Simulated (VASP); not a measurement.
VASP runs on NiSb (atoms displaced from the space group 194 structure) share one base input (LDA (Ceperley-Alder, Perdew-Zunger), plane waves, VASP's LDA PAW potentials (set 64)) and change the settings named in each case.

INCAR:
```
ALGO=Normal
EDIFF=1E-6
ENCUT=300
ISIF=2
ISMEAR=0
ISPIN=2
LASPH=T
LCHARG=F
LMAXMIX=4
LORBIT=11
LREAL=F
LWAVE=F
MAGMOM=4*2.0 4*0.0
NELM=100
PREC=Accurate
SIGMA=0.1
SYSTEM=NiSb
```

File KPOINTS:
```
K-points
0
G
4 4 1
0.5 0.5 0.5
```

POSCAR:
```
NiSb
1
    3.6015810000     0.0000000000     0.0000000000
   -1.8007900000     3.1190600000     0.0000000000
    0.0000000000     0.0000000000    12.1503880000
Ni Sb
4 4
Direct
  0.3279610000   0.6539440000   0.1248460000
  0.6688800000   0.3365310000   0.6256120000
  0.6633950000   0.3330240000   0.8756860000
  0.3345310000   0.6689030000   0.3770580000
 -0.0065000000   0.0091210000   0.0001630000
  0.0052970000  -0.0024760000   0.4980360000
  0.3383490000   0.6708080000   0.7488930000
  0.6680860000   0.3301440000   0.2497050000
```

POTCAR, in this order: Ni Sb (LDA.64 set). Program: vasp_std.

```tsv
change	E(σ→0) (eV/atom)	pressure (GPa)	largest force (eV/Å)	−TS (eV)
base run	-5.7881	-1.42	0.878	-0.0389
GGA_COMPAT = .FALSE., ISPIN removed, LNONCOLLINEAR = .TRUE., LSORBIT = .TRUE., MAGMOM = 2.0 0.0 0.0 2.0 0.0 0.0 2.0 0.0 0.0 2.0 0.0 0.0 0.0 0.0 0.0 0.0 0.0 0.0 0.0 0.0 0.0 0.0 0.0 0.0, program vasp_ncl	-5.8219	-1.29	0.875	-0.0374
ENCUT = 210	-5.6986	-25.16	0.766	-0.0368
MAGMOM = 0.5 0.5 0.5 0.5 0.0 0.0 0.0 0.0	-5.7881	-1.44	0.878	-0.0389
EDIFF = 1E-08	-5.7881	-1.46	0.878	-0.0389
NBANDS = 34	-5.7881	-1.47	0.878	-0.0389
KPOINTS 5×5×2 Γ-centred mesh shifted by (0.5, 0.5, 0.5)	-5.7778	-1.13	0.854	-0.0301
SIGMA = 0.002	-5.7875	-1.35	0.912	0.0000
```
 Energies of different potentials or functionals have different zeros.  Unless said otherwise, spin-orbit coupling is left out, though it shifts the bands of the heavy elements here.

Left out are runs that ran out of time, are held back, or changed the cell or the kind of run, fixed moments of cells without a moment, rows past the twelfth, gaps on odd meshes, pressures of charged cells and columns that move by less than the noise.

The structure was generated: NiSb was put into an ordered model structure, which need not be its known phase. The cell was not relaxed at this level, its atoms were moved at random.
